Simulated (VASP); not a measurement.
# HfC with r2SCAN + rVV10: from relaxation to properties, part 5 of 6

Aim: relax HfC, then compute properties on the relaxed cell. The start is a cell from a database of measured crystal structures.

VASP 6.6.1; r2SCAN with rVV10; plane waves and PAW (Hf_pv, C).

So far. Step 11 (Volume scan with r2SCAN + rVV10 (run 5)): The run ends at a pressure of -4.93 GPa.

The database entry behind the starting cell differs from later determinations by our own check (about 0.2 % long), so it need not match the best structure at ambient conditions.

**12. Volume scan with r2SCAN + rVV10 (run 6)**

INCAR reads:

```
SYSTEM = HfC
PREC = Accurate
ENCUT = 520
EDIFF = 1E-06
NELM = 100
ISMEAR = 0
SIGMA = 0.05
LREAL = .FALSE.
ALGO = Normal
METAGGA = R2SCAN
LUSE_VDW = .TRUE.
IVDW_NL = 2
BPARAM = 11.95
CPARAM = 0.0093
LASPH = .TRUE.
NBANDS = 13
LORBIT = 11
LWAVE = .FALSE.
LCHARG = .FALSE.
KPAR = 2
ISIF = 2
```

POSCAR reads:

```
HfC
1.0
    0.0000000000      2.3447337573      2.3447337573
    2.3447337573      0.0000000000      2.3447337573
    2.3447337573      2.3447337573      0.0000000000
Hf C
1 1
Direct
    0.5000000000      0.5000000000      0.5000000000
    0.0000000000      0.0000000000      0.0000000000
```

KPOINTS reads:

```
Automatic mesh
0
Gamma
10 10 10
0 0 0
```

The projector-augmented-wave data sets are Hf_pv and C (PBE family, release 64).

Launch:

```bash
mpirun -np 2 vasp_std
```

The log of the run:

```text
[... set-up lines as in an earlier step ...]
 entering main loop
       N       E                     dE             d eps       ncg     rms          rms(c)
Total rVV10 correction in eV:      0.1972840    15.3039170
Total rVV10 correction in eV:      0.1972840    15.3039170
DAV:   1    -0.155878420994E+02   -0.15588E+02   -0.80392E+03  1222   0.109E+03
DAV:   2    -0.612594585514E+02   -0.45672E+02   -0.42703E+02  1552   0.210E+02
DAV:   3    -0.630009031461E+02   -0.17414E+01   -0.17158E+01  1548   0.295E+01
DAV:   4    -0.630139839324E+02   -0.13081E-01   -0.13078E-01  1401   0.287E+00
DAV:   5    -0.630140798078E+02   -0.95875E-04   -0.95874E-04  1521   0.228E-01    0.596E+01
Total rVV10 correction in eV:      0.2063371    15.3039171
Total rVV10 correction in eV:      0.2063371    15.3039171
DAV:   6    -0.569740927397E+02    0.60400E+01   -0.93878E+00  1377   0.189E+01    0.397E+01
Total rVV10 correction in eV:      0.2014339    15.3039171
Total rVV10 correction in eV:      0.2014339    15.3039171
DAV:   7    -0.571031294399E+02   -0.12904E+00   -0.50697E-01  1362   0.590E+00    0.205E+01
[...]
Total rVV10 correction in eV:      0.2015435    15.3039171
Total rVV10 correction in eV:      0.2015435    15.3039171
DAV:  10    -0.571150803696E+02   -0.10203E-03   -0.81549E-04  1402   0.243E-01    0.338E-01
Total rVV10 correction in eV:      0.2015757    15.3039171
Total rVV10 correction in eV:      0.2015757    15.3039171
DAV:  11    -0.571150801167E+02    0.25282E-06   -0.23991E-05  1590   0.475E-02    0.301E-01
Total rVV10 correction in eV:      0.2015362    15.3039171
Total rVV10 correction in eV:      0.2015362    15.3039171
DAV:  12    -0.571150865370E+02   -0.64203E-05   -0.20193E-05  1432   0.363E-02    0.932E-03
Total rVV10 correction in eV:      0.2015364    15.3039171
Total rVV10 correction in eV:      0.2015364    15.3039171
DAV:  13    -0.571150876230E+02   -0.10860E-05   -0.95908E-07   866   0.901E-03    0.223E-03
Total rVV10 correction in eV:      0.2015435    15.3039171
Total rVV10 correction in eV:      0.2015435    15.3039171
DAV:  14    -0.571150874664E+02    0.15662E-06   -0.33352E-07   726   0.522E-03
Total rVV10 correction in eV:      0.2015425    15.3039171
Total rVV10 correction in eV:      0.2015425    15.3039171
Total rVV10 correction in eV:      0.2015420    15.3039171
Total rVV10 correction in eV:      0.2015420    15.3039171
   1 F= -.57115087E+02 E0= -.57115062E+02  d E =-.506602E-04
```

It took 89 s on 2 MPI ranks of Intel Xeon Platinum 8488C (Sapphire Rapids), shared host; peak memory 0.5 GiB; 2.9 min of CPU time.

Parts of OUTCAR (step 12):

```text
  Total       -1.5023436     -1.5023436     -1.5023436     -0.0000000      0.0000000      0.0000000
  in kB      -93.3618096    -93.3618096    -93.3618096     -0.0000000      0.0000000      0.0000000
  external PRESSURE =     -93.3618096 kB  Pullay stress =       0.0000000 kB

 POSITION                                       TOTAL-FORCE (eV/Angst)
 -----------------------------------------------------------------------------------
      2.34473      2.34473      2.34473        -0.000000      0.000000     -0.000000
      0.00000      0.00000      0.00000         0.000000     -0.000000      0.000000
 -----------------------------------------------------------------------------------
    total drift:                                0.000000      0.000000      0.000000

  FREE ENERGIE OF THE ION-ELECTRON SYSTEM (eV)
  ---------------------------------------------------
  free  energy   TOTEN  =       -57.1150874664 eV

  energy  without entropy=      -57.1150368062  energy(sigma->0) =      -57.11506214

[... 1 part as in an earlier step ...]

[... 2 further parts left out ...]
[key lines of the parts left out:]
E-fermi :   5.7936
```

The pressure falls from -4.93 to -9.34 GPa.

The run ends at a pressure of -9.34 GPa.

**13. Volume scan with r2SCAN + rVV10 (run 7)**

INCAR is that of step 12.

POSCAR reads:

```
HfC
1.0
    0.0000000000      2.3596687699      2.3596687699
    2.3596687699      0.0000000000      2.3596687699
    2.3596687699      2.3596687699      0.0000000000
Hf C
1 1
Direct
    0.5000000000      0.5000000000      0.5000000000
    0.0000000000      0.0000000000      0.0000000000
```

KPOINTS is that of step 12.

Launch:

```bash
mpirun -np 2 vasp_std
```

The log of the run:

```text
[... set-up lines as in an earlier step ...]
 entering main loop
       N       E                     dE             d eps       ncg     rms          rms(c)
Total rVV10 correction in eV:      0.2008528    15.3039170
Total rVV10 correction in eV:      0.2008528    15.3039170
DAV:   1    -0.157138013149E+02   -0.15714E+02   -0.81198E+03  1222   0.109E+03
DAV:   2    -0.613333780828E+02   -0.45620E+02   -0.42657E+02  1542   0.211E+02
DAV:   3    -0.630013454008E+02   -0.16680E+01   -0.16588E+01  1527   0.288E+01
DAV:   4    -0.630128572561E+02   -0.11512E-01   -0.11510E-01  1376   0.281E+00
DAV:   5    -0.630129545823E+02   -0.97326E-04   -0.97321E-04  1541   0.230E-01    0.577E+01
Total rVV10 correction in eV:      0.2098457    15.3039171
Total rVV10 correction in eV:      0.2098457    15.3039171
DAV:   6    -0.569401079077E+02    0.60728E+01   -0.95613E+00  1372   0.189E+01    0.387E+01
Total rVV10 correction in eV:      0.2046312    15.3039170
Total rVV10 correction in eV:      0.2046312    15.3039170
DAV:   7    -0.570674977381E+02   -0.12739E+00   -0.49219E-01  1362   0.587E+00    0.205E+01
[...]
Total rVV10 correction in eV:      0.2046121    15.3039170
Total rVV10 correction in eV:      0.2046121    15.3039170
DAV:  10    -0.570802952760E+02   -0.11318E-03   -0.87353E-04  1439   0.251E-01    0.358E-01
Total rVV10 correction in eV:      0.2046404    15.3039170
Total rVV10 correction in eV:      0.2046404    15.3039170
DAV:  11    -0.570802942437E+02    0.10323E-05   -0.25394E-05  1550   0.487E-02    0.304E-01
Total rVV10 correction in eV:      0.2046018    15.3039170
Total rVV10 correction in eV:      0.2046018    15.3039170
DAV:  12    -0.570802999311E+02   -0.56874E-05   -0.22311E-05  1420   0.378E-02    0.968E-03
Total rVV10 correction in eV:      0.2046018    15.3039170
Total rVV10 correction in eV:      0.2046018    15.3039170
DAV:  13    -0.570803010193E+02   -0.10882E-05   -0.10724E-06   901   0.942E-03    0.175E-03
Total rVV10 correction in eV:      0.2046086    15.3039170
Total rVV10 correction in eV:      0.2046086    15.3039170
DAV:  14    -0.570803009215E+02    0.97761E-07   -0.34881E-07   731   0.534E-03
Total rVV10 correction in eV:      0.2046078    15.3039170
Total rVV10 correction in eV:      0.2046078    15.3039170
Total rVV10 correction in eV:      0.2046073    15.3039170
Total rVV10 correction in eV:      0.2046073    15.3039170
   1 F= -.57080301E+02 E0= -.57080269E+02  d E =-.648033E-04
```

Elapsed: 95 s, on 2 MPI ranks; peak memory 0.52 GiB; 3.1 min of CPU time.

Parts of OUTCAR (step 13):

```text
  Total       -2.1833326     -2.1833326     -2.1833326      0.0000000     -0.0000000      0.0000000
  in kB     -133.1212378   -133.1212378   -133.1212378      0.0000000     -0.0000000      0.0000000
  external PRESSURE =    -133.1212378 kB  Pullay stress =       0.0000000 kB

 POSITION                                       TOTAL-FORCE (eV/Angst)
 -----------------------------------------------------------------------------------
      2.35967      2.35967      2.35967         0.000000      0.000000      0.000000
      0.00000      0.00000      0.00000        -0.000000     -0.000000     -0.000000
 -----------------------------------------------------------------------------------
    total drift:                                0.000000      0.000000      0.000000

  FREE ENERGIE OF THE ION-ELECTRON SYSTEM (eV)
  ---------------------------------------------------
  free  energy   TOTEN  =       -57.0803009215 eV

  energy  without entropy=      -57.0802361182  energy(sigma->0) =      -57.08026852

[... 1 part as in an earlier step ...]

[... 2 further parts left out ...]
[key lines of the parts left out:]
E-fermi :   5.6565
```

The pressure falls from -9.34 to -13.31 GPa.

The run ends at a pressure of -13.31 GPa.

**14. Fit for r2SCAN + rVV10**

This step: Birch-Murnaghan fit, r2SCAN with rVV10; plane waves and PAW (VASP 6.6.1).

This step runs nothing: it gathers the runs above.

This step gave:

| Quantity | Value |
| --- | --- |
| pressure derivative of the bulk modulus | 3.986 |
| r.m.s. error of the fit | 2.80e-6 eV/atom |
| minimum inside the sampled range | yes |
| bulk modulus | 254.9 GPa |
| equilibrium volume of the fit | 12.40 Å³/atom |

Energy above the fitted minimum against volume:

```
volume (Å³/atom)  energy above the fitted minimum (eV/atom)
          11.651                                     0.0395
          11.899                                     0.0170
          12.147                                    0.00412
          12.395                                     2.3e-7
          12.643                                    0.00378
          12.891                                     0.0147
          13.139                                     0.0321
```

The fitted volume lies +0.01 % from the relaxed one.

**15. Volume scan with r2SCAN + rVV10 (run 8)**

This step: r2SCAN with rVV10; plane waves and PAW (Hf_pv, C) (VASP 6.6.1).

INCAR is that of step 13.

POSCAR reads:

```
HfC
1.0
    0.0000000000      2.2670357781      2.2670357781
    2.2670357781      0.0000000000      2.2670357781
    2.2670357781      2.2670357781      0.0000000000
Hf C
1 1
Direct
    0.5000000000      0.5000000000      0.5000000000
    0.0000000000      0.0000000000      0.0000000000
```

KPOINTS is that of step 13.

Launch:

```bash
mpirun -np 2 vasp_std
```

The log of the run:

```text
[... set-up lines as in an earlier step ...]
 entering main loop
       N       E                     dE             d eps       ncg     rms          rms(c)
Total rVV10 correction in eV:      0.1785768    15.3039170
Total rVV10 correction in eV:      0.1785768    15.3039170
[... 5 cycles as in an earlier step ...]
Total rVV10 correction in eV:      0.1878767    15.3039168
Total rVV10 correction in eV:      0.1878767    15.3039168
[... 1 cycle as in an earlier step ...]
Total rVV10 correction in eV:      0.1845654    15.3039169
Total rVV10 correction in eV:      0.1845654    15.3039169
[... 1 cycle as in an earlier step ...]
Total rVV10 correction in eV:      0.1840544    15.3039169
Total rVV10 correction in eV:      0.1840544    15.3039169
[... 1 cycle as in an earlier step ...]
Total rVV10 correction in eV:      0.1848264    15.3039169
Total rVV10 correction in eV:      0.1848264    15.3039169
[... 1 cycle as in an earlier step ...]
Total rVV10 correction in eV:      0.1852745    15.3039169
Total rVV10 correction in eV:      0.1852745    15.3039169
[... 1 cycle as in an earlier step ...]
Total rVV10 correction in eV:      0.1852911    15.3039169
Total rVV10 correction in eV:      0.1852911    15.3039169
[... 1 cycle as in an earlier step ...]
Total rVV10 correction in eV:      0.1852647    15.3039169
Total rVV10 correction in eV:      0.1852647    15.3039169
[... 1 cycle as in an earlier step ...]
Total rVV10 correction in eV:      0.1852691    15.3039169
Total rVV10 correction in eV:      0.1852691    15.3039169
[... 1 cycle as in an earlier step ...]
Total rVV10 correction in eV:      0.1852745    15.3039169
Total rVV10 correction in eV:      0.1852745    15.3039169
Total rVV10 correction in eV:      0.1852764    15.3039169
Total rVV10 correction in eV:      0.1852764    15.3039169
   1 F= -.57065671E+02 E0= -.57065536E+02  d E =-.270071E-03
```

It took 48 s on 2 MPI ranks; peak memory 0.42 GiB; 92 s of CPU time.

Parts of OUTCAR (step 15):

```text
[... 6 parts as in an earlier step ...]

[... 1 further part left out ...]
[key lines of the parts left out:]
E-fermi :   6.4914
```

The pressure here is 17.85 GPa.

The run ends at a pressure of 17.85 GPa.

**16. Volume scan with r2SCAN + rVV10 (run 9)**

INCAR is that of step 15.

POSCAR reads:

```
HfC
1.0
    0.0000000000      2.2830013448      2.2830013448
    2.2830013448      0.0000000000      2.2830013448
    2.2830013448      2.2830013448      0.0000000000
Hf C
1 1
Direct
    0.5000000000      0.5000000000      0.5000000000
    0.0000000000      0.0000000000      0.0000000000
```

KPOINTS is that of step 15.

Launch:

```bash
mpirun -np 2 vasp_std
```

The log of the run:

```text
[... set-up lines as in an earlier step ...]
 entering main loop
       N       E                     dE             d eps       ncg     rms          rms(c)
Total rVV10 correction in eV:      0.1824359    15.3039170
Total rVV10 correction in eV:      0.1824359    15.3039170
[... 5 cycles as in an earlier step ...]
Total rVV10 correction in eV:      0.1917181    15.3039169
Total rVV10 correction in eV:      0.1917181    15.3039169
[... 1 cycle as in an earlier step ...]
Total rVV10 correction in eV:      0.1880724    15.3039170
Total rVV10 correction in eV:      0.1880724    15.3039170
[... 1 cycle as in an earlier step ...]
Total rVV10 correction in eV:      0.1874042    15.3039170
Total rVV10 correction in eV:      0.1874042    15.3039170
[... 1 cycle as in an earlier step ...]
Total rVV10 correction in eV:      0.1882147    15.3039170
Total rVV10 correction in eV:      0.1882147    15.3039170
[... 1 cycle as in an earlier step ...]
Total rVV10 correction in eV:      0.1886592    15.3039170
Total rVV10 correction in eV:      0.1886592    15.3039170
[... 1 cycle as in an earlier step ...]
Total rVV10 correction in eV:      0.1886873    15.3039170
Total rVV10 correction in eV:      0.1886873    15.3039170
[... 1 cycle as in an earlier step ...]
Total rVV10 correction in eV:      0.1886554    15.3039170
Total rVV10 correction in eV:      0.1886554    15.3039170
[... 1 cycle as in an earlier step ...]
Total rVV10 correction in eV:      0.1886579    15.3039170
Total rVV10 correction in eV:      0.1886579    15.3039170
[... 1 cycle as in an earlier step ...]
Total rVV10 correction in eV:      0.1886635    15.3039170
Total rVV10 correction in eV:      0.1886635    15.3039170
Total rVV10 correction in eV:      0.1886656    15.3039170
Total rVV10 correction in eV:      0.1886656    15.3039170
   1 F= -.57110600E+02 E0= -.57110520E+02  d E =-.160557E-03
```

Wall time 46 s (2 MPI ranks); peak memory 0.42 GiB; 90 s of CPU time.

OUTCAR, selected parts (step 16):

```text
[... 6 parts as in an earlier step ...]

[... 1 further part left out ...]
[key lines of the parts left out:]
E-fermi :   6.3476
```

The pressure falls from 17.85 to 11.27 GPa.

The run ends at a pressure of 11.27 GPa.

**17. Volume scan with r2SCAN + rVV10 (run 10)**

INCAR is that of step 16.

POSCAR reads:

```
HfC
1.0
    0.0000000000      2.2987466792      2.2987466792
    2.2987466792      0.0000000000      2.2987466792
    2.2987466792      2.2987466792      0.0000000000
Hf C
1 1
Direct
    0.5000000000      0.5000000000      0.5000000000
    0.0000000000      0.0000000000      0.0000000000
```

KPOINTS is that of step 16.

Launch:

```bash
mpirun -np 2 vasp_std
```

The log of the run:

```text
[... set-up lines as in an earlier step ...]
 entering main loop
       N       E                     dE             d eps       ncg     rms          rms(c)
Total rVV10 correction in eV:      0.1862355    15.3039170
Total rVV10 correction in eV:      0.1862355    15.3039170
[... 5 cycles as in an earlier step ...]
Total rVV10 correction in eV:      0.1954729    15.3039171
Total rVV10 correction in eV:      0.1954729    15.3039171
[... 1 cycle as in an earlier step ...]
Total rVV10 correction in eV:      0.1914900    15.3039171
Total rVV10 correction in eV:      0.1914900    15.3039171
[... 1 cycle as in an earlier step ...]
Total rVV10 correction in eV:      0.1906759    15.3039171
Total rVV10 correction in eV:      0.1906759    15.3039171
[... 1 cycle as in an earlier step ...]
Total rVV10 correction in eV:      0.1915265    15.3039171
Total rVV10 correction in eV:      0.1915265    15.3039171
[... 1 cycle as in an earlier step ...]
Total rVV10 correction in eV:      0.1919744    15.3039171
Total rVV10 correction in eV:      0.1919744    15.3039171
[... 1 cycle as in an earlier step ...]
Total rVV10 correction in eV:      0.1920098    15.3039171
Total rVV10 correction in eV:      0.1920098    15.3039171
[... 1 cycle as in an earlier step ...]
Total rVV10 correction in eV:      0.1919731    15.3039171
Total rVV10 correction in eV:      0.1919731    15.3039171
[... 1 cycle as in an earlier step ...]
Total rVV10 correction in eV:      0.1919749    15.3039171
Total rVV10 correction in eV:      0.1919749    15.3039171
[... 1 cycle as in an earlier step ...]
Total rVV10 correction in eV:      0.1919804    15.3039171
Total rVV10 correction in eV:      0.1919804    15.3039171
Total rVV10 correction in eV:      0.1919825    15.3039171
Total rVV10 correction in eV:      0.1919825    15.3039171
   1 F= -.57136281E+02 E0= -.57136236E+02  d E =-.902456E-04
```

Elapsed: 33 s, on 2 MPI ranks; peak memory 0.43 GiB.

Parts of OUTCAR (step 17):

```text
[... 6 parts as in an earlier step ...]

[... 1 further part left out ...]
[key lines of the parts left out:]
E-fermi :   6.2080
```

The pressure falls from 11.27 to 5.31 GPa.

The run ends at a pressure of 5.31 GPa.

**18. Volume scan with r2SCAN + rVV10 (run 11)**

INCAR is that of step 17.

POSCAR reads:

```
HfC
1.0
    0.0000000000      2.3142792225      2.3142792225
    2.3142792225      0.0000000000      2.3142792225
    2.3142792225      2.3142792225      0.0000000000
Hf C
1 1
Direct
    0.5000000000      0.5000000000      0.5000000000
    0.0000000000      0.0000000000      0.0000000000
```

KPOINTS is that of step 17.

Launch:

```bash
mpirun -np 2 vasp_std
```

The log of the run:

```text
[... set-up lines as in an earlier step ...]
 entering main loop
       N       E                     dE             d eps       ncg     rms          rms(c)
Total rVV10 correction in eV:      0.1899762    15.3039170
Total rVV10 correction in eV:      0.1899762    15.3039170
[... 5 cycles as in an earlier step ...]
Total rVV10 correction in eV:      0.1991565    15.3039171
Total rVV10 correction in eV:      0.1991565    15.3039171
[... 1 cycle as in an earlier step ...]
Total rVV10 correction in eV:      0.1948545    15.3039171
Total rVV10 correction in eV:      0.1948545    15.3039171
[... 1 cycle as in an earlier step ...]
Total rVV10 correction in eV:      0.1938908    15.3039171
Total rVV10 correction in eV:      0.1938908    15.3039171
[... 1 cycle as in an earlier step ...]
Total rVV10 correction in eV:      0.1947756    15.3039171
Total rVV10 correction in eV:      0.1947756    15.3039171
[... 1 cycle as in an earlier step ...]
Total rVV10 correction in eV:      0.1952287    15.3039171
Total rVV10 correction in eV:      0.1952287    15.3039171
[... 1 cycle as in an earlier step ...]
Total rVV10 correction in eV:      0.1952633    15.3039171
Total rVV10 correction in eV:      0.1952633    15.3039171
[... 1 cycle as in an earlier step ...]
Total rVV10 correction in eV:      0.1952239    15.3039171
Total rVV10 correction in eV:      0.1952239    15.3039171
[... 1 cycle as in an earlier step ...]
Total rVV10 correction in eV:      0.1952251    15.3039171
Total rVV10 correction in eV:      0.1952251    15.3039171
[... 1 cycle as in an earlier step ...]
Total rVV10 correction in eV:      0.1952304    15.3039171
Total rVV10 correction in eV:      0.1952304    15.3039171
Total rVV10 correction in eV:      0.1952325    15.3039171
Total rVV10 correction in eV:      0.1952325    15.3039171
   1 F= -.57144494E+02 E0= -.57144468E+02  d E =-.537037E-04
```

Run time: 38 s. Hardware: 2 MPI ranks; peak memory 0.43 GiB; 73 s of CPU time.

OUTCAR, selected parts (step 18):

```text
[... 6 parts as in an earlier step ...]

[... 1 further part left out ...]
[key lines of the parts left out:]
E-fermi :   6.0710
```

The pressure falls from 5.31 to -0.07 GPa, so it vanishes between these two volumes.

[end of part 5 of 6]

[Lines on the potential files, build, host, timing and source positions are cut from VASP's logs without a mark.]

[Logs are printed without paths, hosts, clocks, repeated set-up lines and the standing remarks that a program may print on its own settings, such as how far it seeks lower states.]

[Hosts, paths, dates, database ids (printed as entryN), source tags and the programs' standing remarks are cut or masked in the printed files.]

[A measured line is paired with the nearest computed mode of its activity, which favours agreement.]

[In band tables of VASP the shares of atoms and orbitals are scaled to a sum of 1 inside the atoms' spheres.]
